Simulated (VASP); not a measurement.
A 71-atom supercell of GaN (wurtzite) holds Ga vacancy in charge state -2. It is relaxed twice with PBE, with the total moment held at 1 and at 3 μB. The energies compared are single points on these PBE geometries, where forces of up to 0.95 eV/Å (1 μB) and 0.40 eV/Å (3 μB) remain. Method of the single points: HSE06 screened hybrid, VASP's PBE PAW potentials (set 64) (plane waves; VASP). Settings: PREC = Normal, LREAL = Auto, ISYM = 0, NELECT = 287.0, EDIFF = 1E-5, 400 eV cut-off, 1×1×1 Γ-centred mesh, Gaussian smearing of 0.050 eV, potentials Ga N.

The cell is charged, with a uniform compensating background. The supercell is sampled at Γ alone, which is coarse: total energies, pressure and levels can be off, energies of defects by several tenths of an eV.

### Question
Which spin state lies lower, and by how much?

### Answer
The state with 1 μB lies lower, by 1.03 eV. In this charge state the vacancy's levels hold only one hole, which gives 1 μB. To reach 3 μB, an electron has to be raised into the conduction band, where it spreads over the cell. The splitting is thus the cost of an excitation, not of reordering spins within the vacancy's own levels.

The cell is a supercell with a defect, built from GaN (wurtzite). The cell's shape and the atoms' positions come from PBE, so relaxing the atoms with HSE06 could change the splitting.
